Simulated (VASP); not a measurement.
A convergence study with VASP on SnO (litharge): a few settings are varied, all else stays as given below, so the limit is that of these other settings. The cell's lengths are 1 % over those of the tabulated start and one atom is moved, so it is off equilibrium.

```xyz
4
Lattice="3.8380 0.0000 0.0000 0.0000 3.8380 0.0000 0.0000 0.0000 4.8884" Properties=species:S:1:pos:R:3 pbc="T T T"
Sn     1.9190     0.0000     3.7250
Sn     0.0000     1.9190     1.1634
O      1.9190     1.9190     0.0000
O      0.0606     0.0000     0.0000
```

Level of theory: PBE GGA, VASP's PBE PAW potentials (set 64) (plane waves; VASP). The last row used: LREAL = Auto, 700 eV cut-off, 5×5×4 Γ-centred mesh, Gaussian smearing of 0.050 eV, potentials Sn_d O.

Unless said otherwise, spin-orbit coupling is left out, though it shifts the bands of the heavy elements here. Gaps are read on the run's mesh, which can miss a band edge.

```json
[
 {"setting": "ENCUT = 400, LREAL = .FALSE., PREC = Normal", "E (eV/atom)": "-5.6838", "pressure (GPa)": "-0.84", "largest force (eV/Å)": "0.474", "gap on the mesh (eV)": "0.558", "plane waves": "1328"},
 {"setting": "ENCUT = 500, LREAL = .FALSE., PREC = Normal", "E (eV/atom)": "-5.6736", "pressure (GPa)": "1.79", "largest force (eV/Å)": "0.467", "gap on the mesh (eV)": "0.560", "plane waves": "1840"},
 {"setting": "ENCUT = 600, LREAL = .FALSE., PREC = Normal", "E (eV/atom)": "-5.6747", "pressure (GPa)": "1.77", "largest force (eV/Å)": "0.467", "gap on the mesh (eV)": "0.560", "plane waves": "2420"},
 {"setting": "ENCUT = 700, LREAL = .FALSE., PREC = Normal", "E (eV/atom)": "-5.6762", "pressure (GPa)": "1.75", "largest force (eV/Å)": "0.467", "gap on the mesh (eV)": "0.560", "plane waves": "3073"},
 {"setting": "ENCUT = 500, LREAL = .FALSE., PREC = Accurate", "E (eV/atom)": "-5.6736", "pressure (GPa)": "1.79", "largest force (eV/Å)": "0.467", "gap on the mesh (eV)": "0.560", "plane waves": "1840"},
 {"setting": "ENCUT = 600, LREAL = .FALSE., PREC = Accurate", "E (eV/atom)": "-5.6747", "pressure (GPa)": "1.76", "largest force (eV/Å)": "0.467", "gap on the mesh (eV)": "0.560", "plane waves": "2420"},
 {"setting": "ENCUT = 400, LREAL = Auto, PREC = Normal", "E (eV/atom)": "-5.6837", "pressure (GPa)": "-0.85", "largest force (eV/Å)": "0.474", "gap on the mesh (eV)": "0.558", "plane waves": "1328"},
 {"setting": "ENCUT = 500, LREAL = Auto, PREC = Normal", "E (eV/atom)": "-5.6758", "pressure (GPa)": "1.79", "largest force (eV/Å)": "0.500", "gap on the mesh (eV)": "0.560", "plane waves": "1840"},
 {"setting": "ENCUT = 600, LREAL = Auto, PREC = Normal", "E (eV/atom)": "-5.6765", "pressure (GPa)": "1.75", "largest force (eV/Å)": "0.467", "gap on the mesh (eV)": "0.560", "plane waves": "2420"},
 {"setting": "ENCUT = 700, LREAL = Auto, PREC = Normal", "E (eV/atom)": "-5.6767", "pressure (GPa)": "1.83", "largest force (eV/Å)": "0.467", "gap on the mesh (eV)": "0.561", "plane waves": "3073"},
 {"setting": "ENCUT = 400, LREAL = Auto, PREC = Accurate", "E (eV/atom)": "-5.6830", "pressure (GPa)": "-0.88", "largest force (eV/Å)": "0.474", "gap on the mesh (eV)": "0.557", "plane waves": "1328"},
 {"setting": "ENCUT = 500, LREAL = Auto, PREC = Accurate", "E (eV/atom)": "-5.6743", "pressure (GPa)": "1.81", "largest force (eV/Å)": "0.463", "gap on the mesh (eV)": "0.560", "plane waves": "1840"},
 {"setting": "ENCUT = 600, LREAL = Auto, PREC = Accurate", "E (eV/atom)": "-5.6764", "pressure (GPa)": "1.75", "largest force (eV/Å)": "0.467", "gap on the mesh (eV)": "0.560", "plane waves": "2420"},
 {"setting": "ENCUT = 700, LREAL = Auto, PREC = Accurate", "E (eV/atom)": "-5.6770", "pressure (GPa)": "1.74", "largest force (eV/Å)": "0.466", "gap on the mesh (eV)": "0.561", "plane waves": "3073"}
]
```

Left out are rungs that failed or repeat a setting and relaxations that didn't move; long series are thinned to 24 rows.

The compound is SnO in the litharge structure. The cell was not relaxed at this level, it is distorted from the ideal structure.
